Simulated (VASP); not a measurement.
These are PBEsol GGA, VASP's PBE PAW potentials (set 64) (plane waves; VASP 6.6.1) values and carry that method's errors.

VASP input:

### INCAR
```
ALGO=Normal
EDIFF=1E-6
EDIFFG=-0.005
ENCUT=620
GGA=PS
IBRION=2
ISIF=4
ISMEAR=0
LASPH=.True.
LCHARG=.False.
LREAL=.False.
LWAVE=.False.
NELM=100
NSW=40
PREC=Accurate
SIGMA=0.05
SYSTEM=SiC
```

**POSCAR**
```
SiC
1
    1.4921602374    -2.5844974249     0.0000000000
    1.4921602374     2.5844974249     0.0000000000
    0.0000000000     0.0000000000     9.7696260246
Si C
4 4
Direct
  0.0000000000   0.0000000000   0.0003045880
  0.0000000000   0.0000000000   0.5003045880
  0.6666670000   0.3333330000   0.7502429382
  0.3333330000   0.6666670000   0.2502429382
  0.0000000000   0.0000000000   0.8128435970
  0.0000000000   0.0000000000   0.3128435970
  0.6666670000   0.3333330000   0.5622388768
  0.3333330000   0.6666670000   0.0622388768
```

**KPOINTS**
```
Automatic
0
G
  9 9 3
0 0 0
```

POTCAR, in this order: Si C (PBE.64 set). Program: vasp_std.

What VASP printed:

**OSZICAR**
```
       N       E                     dE             d eps       ncg     rms          rms(c)
DAV:   1     0.108231532307E+03    0.10823E+03   -0.16760E+04  1008   0.158E+03
DAV:   2    -0.630999337535E+02   -0.17133E+03   -0.16304E+03  1397   0.248E+02
DAV:   3    -0.713292997151E+02   -0.82294E+01   -0.81820E+01  1243   0.551E+01
DAV:   4    -0.714474538561E+02   -0.11815E+00   -0.11795E+00  1246   0.755E+00
DAV:   5    -0.714499840089E+02   -0.25302E-02   -0.25296E-02  1223   0.106E+00    0.196E+01
DAV:   6    -0.635816358959E+02    0.78683E+01   -0.23707E+01  1168   0.242E+01    0.900E+00
DAV:   7    -0.631919513640E+02    0.38968E+00   -0.22885E+00  1321   0.777E+00    0.355E+00
DAV:   8    -0.631407273216E+02    0.51224E-01   -0.13620E-01  1173   0.208E+00    0.794E-01
DAV:   9    -0.631366341968E+02    0.40931E-02   -0.12145E-02  1228   0.650E-01    0.158E-01
DAV:  10    -0.631367907569E+02   -0.15656E-03   -0.65036E-04  1224   0.159E-01    0.635E-02
DAV:  11    -0.631367971863E+02   -0.64294E-05   -0.36781E-05  1254   0.486E-02    0.134E-02
DAV:  12    -0.631367969083E+02    0.27803E-06   -0.63341E-06  1208   0.126E-02
   1 F= -.63136797E+02 E0= -.63136797E+02  d E =-.631368E+02
       N       E                     dE             d eps       ncg     rms          rms(c)
DAV:   1    -0.631368439285E+02   -0.46742E-04   -0.89447E-03  1133   0.642E-01    0.609E-02
DAV:   2    -0.631367996096E+02    0.44319E-04   -0.49538E-04  1248   0.154E-01    0.342E-02
DAV:   3    -0.631367542036E+02    0.45406E-04   -0.72772E-05  1260   0.589E-02    0.950E-03
DAV:   4    -0.631367521614E+02    0.20421E-05   -0.18802E-05  1241   0.276E-02    0.536E-03
DAV:   5    -0.631367520198E+02    0.14158E-06   -0.17229E-06   750   0.969E-03
   2 F= -.63136752E+02 E0= -.63136752E+02  d E =0.448885E-04
       N       E                     dE             d eps       ncg     rms          rms(c)
DAV:   1    -0.631368851357E+02   -0.13297E-03   -0.29472E-03  1128   0.369E-01    0.348E-02
DAV:   2    -0.631368696169E+02    0.15519E-04   -0.16051E-04  1248   0.880E-02    0.196E-02
DAV:   3    -0.631368545843E+02    0.15033E-04   -0.24641E-05  1255   0.342E-02    0.530E-03
DAV:   4    -0.631368540334E+02    0.55095E-06   -0.61710E-06  1165   0.157E-02
   3 F= -.63136854E+02 E0= -.63136854E+02  d E =-.571251E-04
       N       E                     dE             d eps       ncg     rms          rms(c)
DAV:   1    -0.631368580179E+02   -0.34336E-05   -0.91920E-04  1043   0.222E-01    0.844E-03
DAV:   2    -0.631368588268E+02   -0.80891E-06   -0.15239E-05  1273   0.256E-02    0.438E-03
DAV:   3    -0.631368584034E+02    0.42335E-06   -0.64789E-07   759   0.603E-03
   4 F= -.63136858E+02 E0= -.63136858E+02  d E =-.437005E-05
       N       E                     dE             d eps       ncg     rms          rms(c)
DAV:   1    -0.631368603653E+02   -0.15385E-05   -0.12669E-04  1038   0.820E-02    0.291E-03
DAV:   2    -0.631368604799E+02   -0.11458E-06   -0.23689E-06  1084   0.104E-02
   5 F= -.63136860E+02 E0= -.63136860E+02  d E =-.644652E-05
```

### OUTCAR
```
------------------------ aborting loop because EDIFF is reached ----------------------------------------
  FORCE on cell =-STRESS in cart. coord.  units (eV):
  Direction    XX          YY          ZZ          XY          YZ          ZX
  --------------------------------------------------------------------------------------
  Total       11.7044444     11.7044453     11.6805486      0.0000000      0.0000000      0.0000000
  in kB      248.8638900    248.8639079    248.3558089      0.0000000      0.0000000      0.0000000
  external PRESSURE =     248.6945356 kB  Pullay stress =       0.0000000 kB
  volume of cell :       75.35
      direct lattice vectors                 reciprocal lattice vectors
     1.492411937 -2.584933394 -0.000000000     0.335028143 -0.193428582 -0.000000000
     1.492411937  2.584933394 -0.000000000     0.335028143  0.193428582 -0.000000000
     0.000000000 -0.000000000  9.766330903     0.000000000  0.000000000  0.102392599
  FREE ENERGIE OF THE ION-ELECTRON SYSTEM (eV)
  ---------------------------------------------------
  free  energy   TOTEN  =       -63.1368604799 eV

  energy  without entropy=      -63.1368604799  energy(sigma->0) =      -63.13686048

 reached required accuracy - stopping structural energy minimisation
```
(Selected blocks of OUTCAR.)

### CONTCAR
```
SiC
   1.00000000000000
     1.4924119371756637   -2.5849333937935821   -0.0000000000000000
     1.4924119371756637    2.5849333937935821   -0.0000000000000000
     0.0000000000000000   -0.0000000000000000    9.7663309030382255
  Si              C
     4     4
Direct
     0.0000000000000000    0.0000000000000000    0.0003783249563955
     0.0000000000000000    0.0000000000000000    0.5003783249563954
     0.6666669999999968    0.3333330000000032    0.7501815905969152
     0.3333330000000032    0.6666669999999968    0.2501815905969153
     0.0000000000000000    0.0000000000000000    0.8128407631470140
     0.0000000000000000    0.0000000000000000    0.3128407631470140
     0.6666669999999968    0.3333330000000032    0.5622293212996763
     0.3333330000000032    0.6666669999999968    0.0622293212996763
```

The compound is SiC in the 4h structure. This cell is one point of a volume scan, at 0.91 of the reference volume. Symmetry was kept, so distortions that lower it aren't found.
